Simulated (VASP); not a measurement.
A cell of CsI (CsCl type) near equilibrium:

```
CsI
1.0
    4.66878     0.00000     0.00000
    0.00000     4.66878     0.00000
    0.00000     0.00000     4.66878
Cs I
1 1
Cartesian
  0.00000   0.00000   0.00000
  2.33439   2.33439   2.33439
```

The numbers are results of PBE GGA, VASP's PBE PAW potentials (set 64) (plane waves; VASP 6.6.1), not measurements.

Unless said otherwise, spin-orbit coupling is left out, though it shifts the bands of the heavy elements here.

```tsv
run	ΔE (meV/atom)	σxx	σyy	σzz	largest shear component, with its sign (GPa)	largest force (eV/Å)	gap (eV)
as it is	0.0	0.01	0.01	0.01	0.00	0.000	3.67
after one change	8.2	0.35	0.89	0.89	0.00	0.000	3.79
```
Stress is in GPa, positive when the cell is compressed; gaps are those on the k-mesh, and 0.00 means metallic.

Task: Which change was made?
(A) atom 2 (I) moved by 0.100 Å along x
(B) biaxial strain of -3.0 % in the yz plane
(C) shear strain γ_yz = +4.0 %
(D) biaxial strain of -3.0 % in the xz plane

Result: B, biaxial strain of -3.0 % in the yz plane

The compound is CsI in the CsCl type structure.
